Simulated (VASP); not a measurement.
# Hg3Mo (Pm-3m) in VASP: single point with PBEsol

Aim: the single point of Hg3Mo with PBEsol.

All numbers are computed with VASP 6.6.1; they aren't measurements. Logs are shortened: lines on timing, memory, paths and dates and some standing lists are left out, and cuts for length are marked.

### 1 The cell of the first run

Symmetry: Pm-3m, No. 221, cubic system. The conventional cell has a = 4.202 Å, b = 4.202 Å, c = 4.202 Å, α = 90.00°, β = 90.00°, γ = 90.00°. Mo (site symmetry m-3m) has 12 Hg at 2.97 Å within 3.9 Å. Hg (site symmetry 4/mmm) has 4 Mo at 2.97 Å and 8 Hg at 2.97 Å within 3.9 Å.

### 2 Single point, PBEsol

Input file INCAR:

```
PREC = Accurate
ENCUT = 500
EDIFF = 1E-6
ISMEAR = -1
SIGMA = 0.1
LREAL = F
LASPH = T
NELM = 120
ALGO = Normal
ISIF = 2
LWAVE = F
LCHARG = F
GGA = PS
NBANDS = 33
GGA_COMPAT = F
```

Input file KPOINTS:

```
regular mesh
0
Gamma
  5 5 5
```

Input file POSCAR:

```
Hg3Mo
1.0
    4.2019425385      0.0000000000      0.0000000000
    0.0000000000      4.2019425385      0.0000000000
    0.0000000000      0.0000000000      4.2019425385
Mo Hg
1 3
Direct
    0.0000000000      0.0000000000      0.0000000000
    0.0000000000      0.5000000000      0.5000000000
    0.5000000000      0.0000000000      0.5000000000
    0.5000000000      0.5000000000      0.0000000000
```

Potentials or basis: VASP PAW PBE potentials, release 64 (Mo_sv, Hg).

Command:

```sh
$ cat potpaw_PBE.64/Mo_sv/POTCAR potpaw_PBE.64/Hg/POTCAR > POTCAR
$ mpirun -np 1 vasp_std > vasp.out
```

OUTCAR:

```text
PREC = Accurate
   ENCUT = 500
   EDIFF = 1E-6
   ISMEAR = -1
   LREAL = F
   LASPH = T
   NELM = 120
   ISIF = 2
   GGA = PS

 ion  position               nearest neighbor table
   1  0.000  0.000  0.000-   2 2.97   3 2.97   4 2.97   2 2.97   3 2.97   2 2.97   4 2.97   2 2.97
                             3 2.97   4 2.97   3 2.97   4 2.97
   2  0.000  0.500  0.500-   1 2.97   3 2.97   4 2.97   1 2.97   4 2.97   1 2.97   3 2.97   1 2.97
                             3 2.97   4 2.97   4 2.97   3 2.97
   3  0.500  0.000  0.500-   1 2.97   2 2.97   4 2.97   1 2.97   4 2.97   2 2.97   4 2.97   4 2.97
                             1 2.97   2 2.97   1 2.97   2 2.97
   4  0.500  0.500  0.000-   1 2.97   2 2.97   3 2.97   2 2.97   3 2.97   1 2.97   3 2.97   3 2.97
                             1 2.97   2 2.97   2 2.97   1 2.97

  LATTYP: Found a simple cubic cell.
 ALAT       =     4.2019425385

  Lattice vectors:

 A1 = (   4.2019425385,   0.0000000000,   0.0000000000)
 A2 = (   0.0000000000,   4.2019425385,   0.0000000000)
 A3 = (   0.0000000000,   0.0000000000,   4.2019425385)

Analysis of symmetry for initial positions (statically):
=====================================================================
 Subroutine PRICEL returns:
 Original cell was already a primitive cell.

 Routine SETGRP: Setting up the symmetry group for a
 simple cubic supercell.

 Subroutine GETGRP returns: Found 48 space group operations
 (whereof 48 operations were pure point group operations)
 out of a pool of 48 trial point group operations.

The static configuration has the point symmetry O_h .

Analysis of symmetry for dynamics (positions and initial velocities):
=====================================================================
 Subroutine PRICEL returns:
 Original cell was already a primitive cell.

 Routine SETGRP: Setting up the symmetry group for a
 simple cubic supercell.

 Subroutine GETGRP returns: Found 48 space group operations
 (whereof 48 operations were pure point group operations)
 out of a pool of 48 trial point group operations.

The dynamic configuration has the point symmetry O_h .

 Subroutine INISYM returns: Found 48 space group operations
 (whereof 48 operations are pure point group operations),
 and found     1 'primitive' translations

----------------------------------------------------------------------------------------

                                     Primitive cell

  volume of cell :      74.1908

  direct lattice vectors                    reciprocal lattice vectors
     4.201942538  0.000000000  0.000000000     0.237985168  0.000000000  0.000000000
     0.000000000  4.201942538  0.000000000     0.000000000  0.237985168  0.000000000
     0.000000000  0.000000000  4.201942538     0.000000000  0.000000000  0.237985168

  length of vectors
     4.201942538  4.201942538  4.201942538     0.237985168  0.237985168  0.237985168

  position of ions in fractional coordinates (direct lattice)
     0.000000000  0.000000000  0.000000000
     0.000000000  0.500000000  0.500000000
     0.500000000  0.000000000  0.500000000
     0.500000000  0.500000000  0.000000000

  ion indices of the primitive-cell ions
   primitive index   ion index
                 1           1
                 2           2
                 3           3
                 4           4

----------------------------------------------------------------------------------------

 KPOINTS: regular mesh

Automatic generation of k-mesh.
 Grid dimensions read from file:
 generate k-points for:    5    5    5

 Generating k-lattice:

  Cartesian coordinates                     Fractional coordinates (reciprocal lattice)
     0.047597034  0.000000000  0.000000000     0.200000000  0.000000000  0.000000000
     0.000000000  0.047597034  0.000000000     0.000000000  0.200000000  0.000000000
     0.000000000  0.000000000  0.047597034     0.000000000  0.000000000  0.200000000

  Length of vectors
     0.047597034  0.047597034  0.047597034

  Shift w.r.t. Gamma in fractional coordinates (k-lattice)
     0.000000000  0.000000000  0.000000000

 Subroutine IBZKPT returns following result:
 ===========================================

 Found     10 irreducible k-points:

 Following reciprocal coordinates:
            Coordinates               Weight
  0.000000  0.000000  0.000000      1.000000
  0.200000  0.000000  0.000000      6.000000
  0.400000  0.000000  0.000000      6.000000
  0.200000  0.200000  0.000000     12.000000
  0.400000  0.200000  0.000000     24.000000
  0.400000  0.400000  0.000000     12.000000
  0.200000  0.200000  0.200000      8.000000
  0.400000  0.200000  0.200000     24.000000
  0.400000  0.400000  0.200000     24.000000
  0.400000  0.400000  0.400000      8.000000
   k-points           NKPTS =     10   k-points in BZ     NKDIM =     10   number of bands    NBANDS=     33
   number of dos      NEDOS =    301   number of ions     NIONS =      4
   total plane-waves  NPLWV =  32768
   dimension x,y,z NGX =    32 NGY =   32 NGZ =   32
   dimension x,y,z NGXF=    64 NGYF=   64 NGZF=   64
   ions per type =               1   3
   NGX,Y,Z   is equivalent  to a cutoff of  12.66, 12.66, 12.66 a.u.
   NGXF,Y,Z  is equivalent  to a cutoff of  25.32, 25.32, 25.32 a.u.
 SYSTEM =  unknown system
   PREC   = accura    normal or accurate (medium, high low for compatibility)
   ISTART =      0    job   : 0-new  1-cont  2-samecut
   ICHARG =      2    charge: 1-file 2-atom 10-const
   ISPIN  =      1    spin polarized calculation?
   LNONCOLLINEAR =      F non collinear calculations
   LSORBIT =      F    spin-orbit coupling
   LASPH  =      T    aspherical Exc in radial PAW
   ENCUT  =  500.0 eV  36.75 Ry    6.06 a.u.   7.66  7.66  7.66*2*pi/ulx,y,z
   NELM   =    120;   NELMIN=  2; NELMDL= -5     # of ELM steps
   EDIFF  = 0.1E-05   stopping-criterion for ELM
   LREAL  =      F    real-space projection
   EDIFFG = 0.1E-04   stopping-criterion for IOM
   NSW    =      0    number of steps for IOM
   IBRION =     -1    ionic relax: 0-MD 1-quasi-New 2-CG
   NFREE  =      0    steps in history (QN), initial steepest desc. (CG)
   ISIF   =      2    stress and relaxation
   ISYM   =      2    0-nonsym 1-usesym 2-fastsym
   POTIM  = 0.5000    time-step for ionic-motion
   TEBEG  =    0.0;   TEEND  =   0.0 temperature during run
   PSTRESS=    0.0 pullay stress
   NELECT =      50.0000    total number of electrons
   NUPDOWN=      -1.0000    fix difference up-down
   EMIN   =  10.00;   EMAX   =-10.00  energy-range for DOS
   EFERMI =   0.00;   METHOD = LEGACY
   ISMEAR =    -1;   SIGMA  =   0.10  broadening in eV -4-tet -1-fermi 0-gaus
   EFERMI_NEDOS =   21; number of points for ismear=-14 and -15
   IALGO  =     38    algorithm
   IMIX   =      4    mixing-type and parameters
     AMIX     =   0.40;   BMIX     =  1.00
     AMIX_MAG =   1.60;   BMIX_MAG =  1.00
  volume/ion in A,a.u.               =      18.55       125.17
  Fermi-wavevector in a.u.,A,eV,Ry     =   1.435318  2.712357 28.029866  2.060137
  Thomas-Fermi vector in A             =   2.554630
   LORBIT       =      0    0 simple, 1 ext, 2 COOP (PROOUT), +10 PAW based schemes
   GGA     = PS    functional components
   LHFCALC =     F    Hartree Fock is set to
   AEXX    =    0.0000 exact exchange contribution
   IVDW    =     0    specifies the selected vdW correction
   LEPSILON=     F    determine dielectric tensor
   LRPA    =     F    only Hartree local field effects (RPA)
 non-spin polarized calculation
  energy-cutoff  :      500.00
  volume of cell :       74.19
 maximum number of plane-waves:      1895
 NGX is ok and might be reduce to    32
   NGX = 15   NGY = 15   NGZ = 15

 number of electron      50.0000006 magnetization

 Free energy of the ion-electron system (eV)
  ---------------------------------------------------
  ext. energy  EPLUGINS =         0.00000000
  ---------------------------------------------------
  free energy    TOTEN  =       -11.75685018 eV

  energy without entropy =      -11.66023745  energy(sigma->0) =      -11.70854382

 E-fermi :   6.0925     XC(G=0): -12.4561

 val. band max:        6.0678328068   @ k =   0.4000   0.0000   0.0000
 cond. band min:       6.0978383478   @ k =   0.2000   0.0000   0.0000
 fundamental gap:      0.0300055410
 Fermi energy:         6.0924639245

 k-point     1 :       0.0000    0.0000    0.0000
  band No.  band energies     occupation
      1     -54.8279      2.00000
      2     -28.9401      2.00000
      3     -28.9401      2.00000
      4     -28.9401      2.00000
      5      -4.5408      2.00000
      6      -3.1246      2.00000
[... 25 lines left out ...]
     32      13.5650      0.00000
     33      13.5650      0.00000

 k-point     2 :       0.2000    0.0000    0.0000
  band No.  band energies     occupation
      1     -54.8278      2.00000
      2     -28.9452      2.00000
      3     -28.9405      2.00000
      4     -28.9405      2.00000
      5      -4.1457      2.00000
      6      -2.9152      2.00000
[... 25 lines left out ...]
     32      13.5003      0.00000
     33      13.7336      0.00000

 k-point     3 :       0.4000    0.0000    0.0000
  band No.  band energies     occupation
      1     -54.8275      2.00000
      2     -28.9533      2.00000
      3     -28.9412      2.00000
      4     -28.9412      2.00000
      5      -3.2704      2.00000
      6      -2.6558      2.00000
[... 25 lines left out ...]
     32      11.9100      0.00000
     33      12.9311      0.00000

 k-point     4 :       0.2000    0.2000    0.0000
  band No.  band energies     occupation
      1     -54.8276      2.00000
      2     -28.9460      2.00000
      3     -28.9442      2.00000
      4     -28.9409      2.00000
      5      -3.7949      2.00000
      6      -2.7169      2.00000
[... 169 lines left out ...]
     32      13.9116      0.00000
     33      15.0279      0.00000

 k-point     9 :       0.4000    0.4000    0.2000
  band No.  band energies     occupation
      1     -54.8272      2.00000
      2     -28.9505      2.00000
      3     -28.9497      2.00000
      4     -28.9445      2.00000
      5      -2.9253      2.00000
      6      -2.5912      2.00000
[... 25 lines left out ...]
     32      13.3977      0.00000
     33      15.3258      0.00000

 k-point    10 :       0.4000    0.4000    0.4000
  band No.  band energies     occupation
      1     -54.8271      2.00000
      2     -28.9493      2.00000
      3     -28.9482      2.00000
      4     -28.9482      2.00000
      5      -3.1205      2.00000
      6      -2.9264      2.00000
[... 25 lines left out ...]
     32      11.3631      0.00000
     33      18.5760      0.00000

------------------------ aborting loop because EDIFF is reached ----------------------------------------

  FORCE on cell =-STRESS in cart. coord.  units (eV):
  Direction    XX          YY          ZZ          XY          YZ          ZX
  --------------------------------------------------------------------------------------
  -------------------------------------------------------------------------------------
  Total        1.1552506      1.1552506      1.1552506      0.0000000      0.0000000      0.0000000
  in kB       24.9480418     24.9480418     24.9480418      0.0000000      0.0000000      0.0000000
  external PRESSURE =      24.9480418 kB  Pullay stress =       0.0000000 kB

 VOLUME and BASIS-vectors are now :
 -----------------------------------------------------------------------------
  energy-cutoff  :      500.00
  volume of cell :       74.19
      direct lattice vectors                 reciprocal lattice vectors
     4.201942538  0.000000000  0.000000000     0.237985168  0.000000000  0.000000000
     0.000000000  4.201942538  0.000000000     0.000000000  0.237985168  0.000000000
     0.000000000  0.000000000  4.201942538     0.000000000  0.000000000  0.237985168

 POSITION                                       TOTAL-FORCE (eV/Angst)
 -----------------------------------------------------------------------------------
      0.00000      0.00000      0.00000         0.000000      0.000000      0.000000
      0.00000      2.10097      2.10097         0.000000      0.000000      0.000000
      2.10097      0.00000      2.10097         0.000000      0.000000      0.000000
      2.10097      2.10097      0.00000         0.000000      0.000000      0.000000
 -----------------------------------------------------------------------------------
    total drift:                                0.000000     -0.000000     -0.000000

  FREE ENERGIE OF THE ION-ELECTRON SYSTEM (eV)
  ---------------------------------------------------
  free  energy   TOTEN  =       -11.7568501806 eV

  energy  without entropy=      -11.6602374497  energy(sigma->0) =      -11.70854382
```

Wall time 19 s (1 thread of Intel Xeon 8481C, shared host); peak memory 0.18 GiB.

What came out:

```yaml
Free_energy: -11.7569 eV
Pressure: 2.5 GPa
Band_gap_on_the_k_mesh: zero (bands 25 and 26 overlap by 0.64 eV)
```

Caveat: the PAW data sets were made with another functional, which shifts forces and pressure a little; spin-orbit coupling is left out, which moves the levels of the heavy elements.

The gap in the log of VASP goes by the Fermi energy; the results here count the filled bands.